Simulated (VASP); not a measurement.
Method: r2SCAN+rVV10, VASP's PBE PAW potentials (set 64) (plane waves; VASP).

VASP input:

INCAR:
```
CPARAM = 0.0093
LMAXMIX = 6   ! l cut-off of mixed one-centre charges
NELM = 100
EDIFF = 1E-6   ! SCF stop (eV)
LWAVE = .FALSE.
LUSE_VDW = .TRUE.
BPARAM = 11.95
NSW = 60   ! most ionic steps
SYSTEM = Yb
PREC = Accurate
IBRION = 2
ENCUT = 520   ! plane-wave cut-off (eV)
LCHARG = .FALSE.
METAGGA = R2SCAN
ISIF = 3   ! ions, shape and volume
SIGMA = 0.05
ALGO = Normal   ! blocked Davidson
LASPH = .TRUE.
ISMEAR = 0
EDIFFG = -0.01   ! ionic stop
LREAL = .FALSE.   ! projection in real space or not
LMIXTAU = .TRUE.
```

**POSCAR**
```
Yb
1
    0.0000000000     2.6691947325     2.6691947325
    2.6691947325     0.0000000000     2.6691947325
    2.6691947325     2.6691947325     0.0000000000
Yb
1
Direct
  0.0000000000   0.0000000000   0.0000000000
```

KPOINTS:
```
Automatic mesh
0
Gamma
8 8 8
0 0 0
```

POTCAR, in this order: Yb_2 (PBE.64 set). Program: vasp_std.

The resulting files:

OUTCAR:
```
 ion  position               nearest neighbor table
   1  0.000  0.000  0.000-
  LATTYP: Found a face centered cubic cell.
 ALAT       =     5.3383894650
 Subroutine PRICEL returns:
 Original cell was already a primitive cell.
 Subroutine GETGRP returns: Found 48 space group operations
The static configuration has the point symmetry O_h .
The dynamic configuration has the point symmetry O_h .
 Subroutine INISYM returns: Found 48 space group operations
 Subroutine IBZKPT returns following result:
 Found     29 irreducible k-points:

 Following reciprocal coordinates:
            Coordinates               Weight
  0.000000  0.000000  0.000000      1.000000
  0.125000  0.000000  0.000000      8.000000
  0.250000  0.000000  0.000000      8.000000
  0.375000  0.000000  0.000000      8.000000
  0.500000  0.000000  0.000000      4.000000
  0.125000  0.125000  0.000000      6.000000
  0.250000  0.125000  0.000000     24.000000
  0.375000  0.125000  0.000000     24.000000
  0.500000  0.125000  0.000000     24.000000
 -0.375000  0.125000  0.000000     24.000000
 -0.250000  0.125000  0.000000     24.000000
 -0.125000  0.125000  0.000000     12.000000
  0.250000  0.250000  0.000000      6.000000
  0.375000  0.250000  0.000000     24.000000
  0.500000  0.250000  0.000000     24.000000
 -0.375000  0.250000  0.000000     24.000000
 -0.250000  0.250000  0.000000     12.000000
  0.375000  0.375000  0.000000      6.000000
  0.500000  0.375000  0.000000     24.000000
 -0.375000  0.375000  0.000000     12.000000
  0.500000  0.500000  0.000000      3.000000
  0.375000  0.250000  0.125000     24.000000
  0.500000  0.250000  0.125000     48.000000
 -0.375000  0.250000  0.125000     24.000000
  0.500000  0.375000  0.125000     24.000000
...
```

### OSZICAR
```
       N       E                     dE             d eps       ncg     rms          rms(c)
DAV:   1    -0.288512004583E+02   -0.28851E+02   -0.45172E+03   472   0.907E+02
DAV:   2    -0.332743401145E+02   -0.44231E+01   -0.43255E+01   544   0.512E+01
DAV:   3    -0.333093667869E+02   -0.35027E-01   -0.35024E-01   712   0.521E+00
DAV:   4    -0.333094152523E+02   -0.48465E-04   -0.48466E-04   608   0.162E-01
DAV:   5    -0.333094152929E+02   -0.40572E-07   -0.40494E-07   648   0.478E-03    0.971E+00
DAV:   6    -0.330901592187E+02    0.21926E+00   -0.38124E-01   464   0.604E+00    0.549E+00
DAV:   7    -0.332550264736E+02   -0.16487E+00   -0.83449E-02   464   0.376E+00    0.214E-01
DAV:   8    -0.331073671606E+02    0.14766E+00   -0.57139E-02   480   0.286E+00    0.770E-02
DAV:   9    -0.332191236538E+02   -0.11176E+00   -0.37501E-02   488   0.166E+00    0.883E-02
DAV:  10    -0.332175163694E+02    0.16073E-02   -0.25864E-04   592   0.176E-01    0.597E-02
DAV:  11    -0.331979899264E+02    0.19526E-01   -0.40892E-03   464   0.675E-01    0.179E-01
DAV:  12    -0.331979104856E+02    0.79441E-04   -0.47753E-05   656   0.723E-02    0.187E-01
DAV:  13    -0.331977095422E+02    0.20094E-03   -0.25567E-05   472   0.325E-02    0.188E-01
DAV:  14    -0.331975066701E+02    0.20287E-03   -0.39864E-04   480   0.178E-01    0.134E-01
DAV:  15    -0.331975120595E+02   -0.53894E-05   -0.12373E-05   592   0.394E-02    0.135E-01
DAV:  16    -0.331975310442E+02   -0.18985E-04   -0.61618E-05   464   0.107E-01    0.502E-02
DAV:  17    -0.331975267781E+02    0.42661E-05   -0.41038E-05   480   0.798E-02    0.431E-02
DAV:  18    -0.331975301561E+02   -0.33780E-05   -0.11170E-06   544   0.116E-02    0.407E-02
DAV:  19    -0.331975354686E+02   -0.53125E-05   -0.35129E-06   480   0.213E-02    0.201E-02
DAV:  20    -0.331975379174E+02   -0.24488E-05   -0.10037E-06   352   0.127E-02    0.473E-03
DAV:  21    -0.331975356792E+02    0.22382E-05   -0.38804E-07   264   0.833E-03    0.473E-03
DAV:  22    -0.331975368712E+02   -0.11921E-05   -0.22149E-07   240   0.526E-03    0.671E-04
DAV:  23    -0.331975360411E+02    0.83014E-06   -0.62744E-08   256   0.354E-03
   1 F= -.33197536E+02 E0= -.33196959E+02  d E =-.331975E+02
       N       E                     dE             d eps       ncg     rms          rms(c)
DAV:   1    -0.331976072488E+02   -0.70378E-04   -0.11815E-03   480   0.300E-01    0.351E-02
DAV:   2    -0.331975670722E+02    0.40177E-04   -0.39328E-05   496   0.623E-02    0.204E-02
DAV:   3    -0.331975479579E+02    0.19114E-04   -0.55520E-05   520   0.632E-02    0.852E-03
DAV:   4    -0.331975484564E+02   -0.49855E-06   -0.87970E-07   360   0.101E-02
   2 F= -.33197548E+02 E0= -.33196970E+02  d E =-.124153E-04
```

OUTCAR:
```
------------------------ aborting loop because EDIFF is reached ----------------------------------------
  FORCE on cell =-STRESS in cart. coord.  units (eV):
  Direction    XX          YY          ZZ          XY          YZ          ZX
  --------------------------------------------------------------------------------------
  Total        0.0005758      0.0005758      0.0005758      0.0000000      0.0000000     -0.0000000
  in kB        0.0242193      0.0242193      0.0242193      0.0000000      0.0000000     -0.0000000
  external PRESSURE =       0.0242193 kB  Pullay stress =       0.0000000 kB
  volume of cell :       38.09
      direct lattice vectors                 reciprocal lattice vectors
    -0.000000000  2.670553349  2.670553349    -0.187227115  0.187227115  0.187227115
     2.670553349 -0.000000000  2.670553349     0.187227115 -0.187227115  0.187227115
     2.670553349  2.670553349  0.000000000     0.187227115  0.187227115 -0.187227115
 POSITION                                       TOTAL-FORCE (eV/Angst)
 -----------------------------------------------------------------------------------
      2.67055      2.67055      5.34111         0.000000      0.000000      0.000000
 -----------------------------------------------------------------------------------
    total drift:                                0.000000     -0.000000      0.000000
  FREE ENERGIE OF THE ION-ELECTRON SYSTEM (eV)
  ---------------------------------------------------
  free  energy   TOTEN  =       -33.1975484564 eV

  energy  without entropy=      -33.1963908664  energy(sigma->0) =      -33.19696966

 reached required accuracy - stopping structural energy minimisation
```
(Selected blocks of OUTCAR.)

### CONTCAR
```
Yb
   1.00000000000000
    -0.0000000000000000    2.6705533488626507    2.6705533488626507
     2.6705533488626507   -0.0000000000000000    2.6705533488626507
     2.6705533488626507    2.6705533488626507    0.0000000000000000
  Yb
     1
Direct
     1.0000000000000000    1.0000000000000000    0.0000000000000000
```

The 4f electrons are frozen in the core of the lanthanide potential, so the 4f levels are missing from the bands. In divalent Yb this shell is full and carries no moment.

The solid is elemental Yb in the fcc structure. This run relaxes it. Symmetry was kept, so distortions that lower it aren't found. The start is the result of an earlier pass.
